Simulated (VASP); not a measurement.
```
VS
1.0
    3.12155     0.00000     0.00000
   -1.56078     2.70334     0.00000
    0.00000     0.00000     6.04005
V S
2 2
Cartesian
 -1.56078   2.70334   0.00000
 -1.56078   2.70334   3.02002
  0.00000   1.80223   1.51001
  1.56078   0.90111   4.53004
```

All values below come from PBEsol GGA, VASP's PBE PAW potentials (set 64) (plane waves; VASP 6.6.1). Run with 400 eV cut-off, 13×13×6 Γ-centred mesh, tetrahedra with Blöchl corrections, potentials V_sv S.

Tabulate the total density of states up to the Fermi level (states/eV per cell) against energy (eV; zero at the valence-band maximum or, without a gap, the Fermi level).

(E (eV), DOS (states/eV)): (-9.93, 0.00); (-9.73, 0.00); (-9.44, 0.00); (-9.24, 0.00); (-9.04, 0.00); (-8.75, 0.14); (-8.55, 0.51); (-8.36, 0.82); (-8.16, 1.11); (-7.87, 1.81); (-7.67, 2.27); (-7.47, 2.88); (-7.18, 2.80); (-6.98, 1.72); (-6.79, 0.80); (-6.49, 1.14); (-6.30, 2.32); (-6.10, 2.67); (-5.90, 3.45); (-5.61, 5.24); (-5.41, 3.41); (-5.22, 2.99); (-4.92, 2.97); (-4.72, 2.71); (-4.53, 2.62); (-4.24, 2.09); (-4.04, 1.65); (-3.84, 1.28); (-3.55, 0.95); (-3.35, 0.66); (-3.15, 0.44); (-2.96, 0.30); (-2.66, 0.47); (-2.47, 0.83); (-2.27, 1.31); (-1.98, 1.68); (-1.78, 2.03); (-1.58, 3.18); (-1.29, 3.22); (-1.09, 2.51); (-0.90, 2.74); (-0.60, 2.04); (-0.41, 2.27); (-0.21, 3.21); (-0.01, 2.96)
Within 2 eV below the Fermi level the largest weight inside VASP's projection spheres is V d.

The structure was generated: VS was put into the NiAs type type (P6_3/mmc), which need not be its known phase. It was relaxed first, which changed the volume by -39 %. The run is not spin-polarised, so no magnetic state was tried.
